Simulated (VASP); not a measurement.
```yaml
crystal:
  lattice:
    - [1.65208, -2.79273, 0.00000]
    - [1.65208, 2.79273, 0.00000]
    - [0.00000, 0.00000, 5.02526]
  atoms:
    - { symbol: Zr, position: [0.33333, 0.66667, 0.25000] }
    - { symbol: Zr, position: [0.67562, 0.34228, 0.75000] }
```

Level of theory: PBE GGA, VASP's PBE PAW potentials (set 64) (plane waves; VASP). Settings: 400 eV cut-off, 12×12×7 Γ-centred mesh, first-order Methfessel-Paxton smearing of 0.10 eV, potentials Zr_sv.

### Question
Which forces act on the atoms, in eV/Å?

### Answer

```tsv
atom	Fx	Fy	Fz
Zr1	0.029	0.044	0.000
Zr2	-0.029	-0.044	0.000
```

### Question
Give the stress tensor in GPa (positive for a compressed cell).

### Answer

```
-1.25  -0.17   0.00
-0.17   0.74   0.00
 0.00   0.00   3.22
```
The pressure is its mean diagonal, 0.90 GPa.

The compound is Zr in the hcp structure. The cell was not relaxed at this level, atoms are displaced from their ideal sites.
